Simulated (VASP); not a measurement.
Data:

```
ZrN
1.0
    0.00000     2.29000     2.29000
    2.29000     0.00000     2.29000
    2.29000     2.29000     0.00000
Zr N
1 1
Cartesian
  0.00000   0.00000   0.00000
  2.29000   2.29000   2.29000
```

Calculation: LDA (Ceperley-Alder, Perdew-Zunger), VASP's LDA PAW potentials (set 64) (plane waves; VASP). Numerical set-up: 400 eV cut-off, 16×16×16 Γ-centred mesh, Gaussian smearing of 0.20 eV, potentials Zr_sv N.

At this cut-off the stress carries a Pulay error, which pulls relaxed volumes low.

Q: Give the stress tensor in GPa (positive for a compressed cell).

A: 
```
-11.83    0.00    0.00
  0.00  -11.83    0.00
  0.00    0.00  -11.83
```
The pressure is its mean diagonal, -11.83 GPa.

The structure is a typed ZrN crystal (Fm-3m). The cell was not relaxed at this level. The electron count is odd and the run is not spin-polarised, which forces a metal.
